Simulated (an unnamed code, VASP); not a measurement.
# Cross-check of TiZn (Ti-Zn-Zn-Ti stack, (111) layers) between VASP and the unnamed code, part 3 of 3

Wanted: the spread between two codes on one cell, functional and k mesh. The cell is taken from a series of runs on this material, whose earlier steps may have relaxed, scaled, displaced or heated it; both programs get it as it stands.

VASP 6.6.1 and the unnamed code.

So far: The starting structure; the unnamed code: zone-centre phonons, PBEsol; VASP: zone-centre phonons, PBEsol.

## (3) VASP: zone-centre phonons, PBEsol (continued)

Level of this step: PBEsol; plane waves and PAW (Ti_sv, Zn) (VASP).

Numbers of over 12 decimals in the logs are rounded to 6 here.

From OUTCAR (step 3):

```text
ion  position               nearest neighbor table
   1  0.000  0.000  0.146-   3 2.79   3 2.79   3 2.79
   2  0.000  0.000  0.330-   4 2.79   4 2.79   4 2.79
   3  0.333  0.667  0.208-   4 2.73   4 2.73   4 2.73   1 2.79   1 2.79   1 2.79
   4  0.667  0.333  0.268-   3 2.73   3 2.73   3 2.73   2 2.79   2 2.79   2 2.79

  LATTYP: Found a hexagonal cell.
 ALAT       =     2.6910540152
 C/A-ratio  =    13.8976622979

 Subroutine GETGRP returns: Found 12 space group operations
 (whereof  6 operations were pure point group operations)

The static configuration has the point symmetry C_3v.
 The point group associated with its full space group is D_3d.

 Found     10 irreducible k-points:

   k-points           NKPTS =     10   k-points in BZ     NKDIM =     10   number of bands    NBANDS=     30

   dimension x,y,z NGX =    20 NGY =   20 NGZ =  280
   dimension x,y,z NGXF=    40 NGYF=   40 NGZF=  560

   ENCUT  =  500.0 eV  36.75 Ry    6.06 a.u.   4.91  4.91 68.19*2*pi/ulx,y,z

   NELECT =      48.0000    total number of electrons

 k-points in reciprocal lattice and weights: Automatic mesh
   0.00000000  0.00000000  0.00000000       0.016
   0.12500000  0.00000000  0.00000000       0.094
   0.25000000  0.00000000  0.00000000       0.094
   0.37500000  0.00000000  0.00000000       0.094
   0.50000000  0.00000000  0.00000000       0.047
   0.12500000  0.12500000  0.00000000       0.094
   0.25000000  0.12500000  0.00000000       0.188
   0.37500000  0.12500000  0.00000000       0.188
   0.25000000  0.25000000  0.00000000       0.094
   0.37500000  0.25000000  0.00000000       0.094

 average (electrostatic) potential at core
       1 -82.1704       2 -82.1703       3 -41.4577       4 -41.4577

  Total        0.2338451      0.2338451      0.0407575     -0.0000000     -0.0000000     -0.0000000
  in kB        1.5973470      1.5973470      0.2784061     -0.0000000     -0.0000000     -0.0000000
  external PRESSURE =       1.1577000 kB  Pullay stress =       0.0000000 kB

  energy-cutoff  :      500.00
  volume of cell :      234.55
      direct lattice vectors                 reciprocal lattice vectors
     2.691054015  0.000000000  0.000000000     0.371601608  0.214544289  0.000000000
    -1.345527008  2.330521140  0.000000000     0.000000000  0.429088577  0.000000000
     0.000000000  0.000000000 37.399359929     0.000000000  0.000000000  0.026738426

 POSITION                                       TOTAL-FORCE (eV/Angst)
 -----------------------------------------------------------------------------------
      0.00000      0.00000      5.45852         0.000000     -0.000000      0.000715
      0.00000      0.00000     12.34116        -0.000000     -0.000000     -0.000715
     -0.00000      1.55368      7.78043        -0.000000      0.000000     -0.030488
      1.34553      0.77684     10.01925         0.000000     -0.000000      0.030488
 -----------------------------------------------------------------------------------
    total drift:                                0.000001     -0.000001      0.000483

 Eigenvectors and eigenvalues of the dynamical matrix
 ----------------------------------------------------

   1 f  =    6.359714 THz    39.959263 2PiTHz  212.137230 cm-1    26.301653 meV
             X         Y         Z           dx          dy          dz
      0.000000  0.000000  5.458518     0.000000   -0.000000    0.431488
      0.000000  0.000000 12.341162    -0.000000   -0.000000   -0.431488
     -0.000000  1.553681  7.780432    -0.000000    0.000000   -0.560195
      1.345527  0.776840 10.019248     0.000000   -0.000000    0.560195

   2 f  =    5.756204 THz    36.167297 2PiTHz  192.006301 cm-1    23.805737 meV
             X         Y         Z           dx          dy          dz
      0.000000  0.000000  5.458518     0.000000    0.000000    0.539752
      0.000000  0.000000 12.341162    -0.000000   -0.000000    0.539752
     -0.000000  1.553681  7.780432    -0.000000    0.000000   -0.456801
      1.345527  0.776840 10.019248     0.000000    0.000000   -0.456801

   3 f  =    3.293999 THz    20.696807 2PiTHz  109.875985 cm-1    13.622880 meV
             X         Y         Z           dx          dy          dz
      0.000000  0.000000  5.458518    -0.433966    0.000005   -0.000000
      0.000000  0.000000 12.341162     0.433966   -0.000005    0.000000
     -0.000000  1.553681  7.780432     0.558277   -0.000007   -0.000000
      1.345527  0.776840 10.019248    -0.558277    0.000007    0.000000

   4 f  =    3.293999 THz    20.696807 2PiTHz  109.875985 cm-1    13.622880 meV
             X         Y         Z           dx          dy          dz
      0.000000  0.000000  5.458518     0.000005    0.433966   -0.000000
      0.000000  0.000000 12.341162    -0.000005   -0.433966    0.000000
     -0.000000  1.553681  7.780432    -0.000007   -0.558277    0.000000
      1.345527  0.776840 10.019248     0.000007    0.558277    0.000000

   5 f  =    2.951243 THz    18.543207 2PiTHz   98.442871 cm-1    12.205355 meV
             X         Y         Z           dx          dy          dz
      0.000000  0.000000  5.458518     0.000000   -0.000000   -0.560195
      0.000000  0.000000 12.341162     0.000000   -0.000000    0.560195
     -0.000000  1.553681  7.780432    -0.000000    0.000000   -0.431488
      1.345527  0.776840 10.019248    -0.000000    0.000000    0.431488

   6 f  =    2.908160 THz    18.272509 2PiTHz   97.005781 cm-1    12.027179 meV
             X         Y         Z           dx          dy          dz
      0.000000  0.000000  5.458518     0.547353   -0.000014    0.000000
      0.000000  0.000000 12.341162     0.547353   -0.000014   -0.000000
     -0.000000  1.553681  7.780432    -0.447666    0.000011    0.000000
      1.345527  0.776840 10.019248    -0.447666    0.000011   -0.000000

   7 f  =    2.908160 THz    18.272509 2PiTHz   97.005781 cm-1    12.027179 meV
             X         Y         Z           dx          dy          dz
      0.000000  0.000000  5.458518    -0.000014   -0.547353    0.000000
      0.000000  0.000000 12.341162    -0.000014   -0.547353   -0.000000
     -0.000000  1.553681  7.780432     0.000011    0.447666    0.000000
      1.345527  0.776840 10.019248     0.000011    0.447666   -0.000000

   8 f  =    1.490558 THz     9.365450 2PiTHz   49.719650 cm-1     6.164448 meV
             X         Y         Z           dx          dy          dz
      0.000000  0.000000  5.458518     0.558277    0.000000   -0.000000
      0.000000  0.000000 12.341162    -0.558277   -0.000000   -0.000000
     -0.000000  1.553681  7.780432     0.433966    0.000000   -0.000000
      1.345527  0.776840 10.019248    -0.433966   -0.000000   -0.000000

   9 f  =    1.490558 THz     9.365450 2PiTHz   49.719650 cm-1     6.164448 meV
             X         Y         Z           dx          dy          dz
      0.000000  0.000000  5.458518    -0.000000    0.558277   -0.000000
      0.000000  0.000000 12.341162     0.000000   -0.558277   -0.000000
     -0.000000  1.553681  7.780432    -0.000000    0.433966   -0.000000
      1.345527  0.776840 10.019248     0.000000   -0.433966   -0.000000

  10 f/i=    0.031326 THz     0.196826 2PiTHz    1.044919 cm-1     0.129553 meV
             X         Y         Z           dx          dy          dz
      0.000000  0.000000  5.458518     0.000000    0.000000    0.456801
      0.000000  0.000000 12.341162     0.000000    0.000000    0.456801
     -0.000000  1.553681  7.780432     0.000000    0.000000    0.539752
      1.345527  0.776840 10.019248     0.000000    0.000000    0.539752

  11 f/i=    0.064714 THz     0.406613 2PiTHz    2.158641 cm-1     0.267637 meV
             X         Y         Z           dx          dy          dz
      0.000000  0.000000  5.458518     0.000814   -0.447665    0.000000
      0.000000  0.000000 12.341162     0.000814   -0.447665    0.000000
     -0.000000  1.553681  7.780432     0.000995   -0.547352    0.000000
      1.345527  0.776840 10.019248     0.000995   -0.547352    0.000000

  12 f/i=    0.064714 THz     0.406613 2PiTHz    2.158641 cm-1     0.267637 meV
             X         Y         Z           dx          dy          dz
      0.000000  0.000000  5.458518     0.447665    0.000814   -0.000000
      0.000000  0.000000 12.341162     0.447665    0.000814   -0.000000
     -0.000000  1.553681  7.780432     0.547352    0.000995   -0.000000
      1.345527  0.776840 10.019248     0.547352    0.000995   -0.000000

 ELASTIC MODULI CONTR FROM IONIC RELAXATION (kBar)
 Direction    XX          YY          ZZ          XY          YZ          ZX
 --------------------------------------------------------------------------------
 XX         -75.0676      1.4933   -122.9969     -0.0000     90.6344      0.0000
 YY           1.4933    -75.0676   -122.9969      0.0000    -90.6344     -0.0000
 ZZ        -122.9969   -122.9969   -429.2144      0.0000      0.0000     -0.0000
 XY          -0.0000      0.0000      0.0000    -38.2804      0.0000     62.2334
 YZ          90.6344    -90.6344      0.0000      0.0000   -215.6504     -0.0000
 ZX           0.0000     -0.0000     -0.0000     62.2334     -0.0000   -101.1965
 --------------------------------------------------------------------------------
```

Energies printed during the response cycles are not total energies of the cell. The PAW data sets were made with PBE, which is usual practice but a small mismatch for other functionals.

## (4) Side by side

Known differences besides the potentials themselves: the unnamed code cuts the interaction across the vacuum, VASP repeats the sheet without a dipole correction; VASP's run holds the zone centre alone; the cutoff is 420 eV in the unnamed code and 500 eV in VASP; the unnamed code makes its cores anew for this functional, VASP keeps those of its PBE data sets. Total energies have different zeros and are not compared.

The two programs side by side:

```
                  quantity  unnamed  VASP  difference
optical mode 1 to 2 (cm⁻¹)    47.4   49.7        -2.3
optical mode 3 to 4 (cm⁻¹)    96.6   97.0     -0.44 %
     optical mode 5 (cm⁻¹)    99.3   98.4     +0.84 %
optical mode 6 to 7 (cm⁻¹)   110.1  109.9     +0.20 %
     optical mode 8 (cm⁻¹)   193.0  192.0     +0.50 %
     optical mode 9 (cm⁻¹)   213.1  212.1     +0.43 %
```

Modes are paired by rising frequency, not by their patterns, so a pair may set unlike modes beside each other; they are those without the splitting of longitudinal modes. Where the cell holds vacuum, a pressure given here is an average over it and none of the material.

## (5) Results

```yaml
r_m_s_difference_of_the_optical_zone_centre_modes_each_program_s_sorted_by_frequency_zone_centre_phonons_pbesol: 1.2 cm⁻¹
difference_in_optical_mode_5_zone_centre_phonons_pbesol: +0.8 %
```

In words: The r.m.s. difference of the optical zone-centre modes, each program's sorted by frequency is 1.2 cm⁻¹ (zone-centre phonons, PBEsol). Among the rows given in per cent, the largest difference of the zone-centre phonons, PBEsol pair is in optical mode 5, +0.8 %. Such differences can come from data sets, numerical settings and the points named under the comparisons, not from the functional's error against experiment.

Wall times of the underlying runs (DFPT phonons, PBEsol, TiZn, 4 atoms, k-mesh 8×8×1), on shared hosts:

| program | cutoff | q-mesh | hardware | wall time |
| --- | --- | --- | --- | --- |
| VASP | 500 eV | – | 2 MPI ranks of AMD EPYC 9R45 (Zen 5) | not given |
| unnamed code | 420 eV | 2×2×1 | 4 threads of Arm Neoverse N1 | 3.2 min |

[Lines on the potential files, build, host, timing and source positions are cut from VASP's logs without a mark.]

[Logs are printed without paths, hosts, clocks, repeated set-up lines and the standing remarks that a program may print on its own settings, such as how far it seeks lower states.]

[Hosts, paths, dates, database ids (printed as entryN), source tags and the programs' standing remarks are cut or masked in the printed files.]

[VASP runs that did not converge can be left out without a line of their own.]
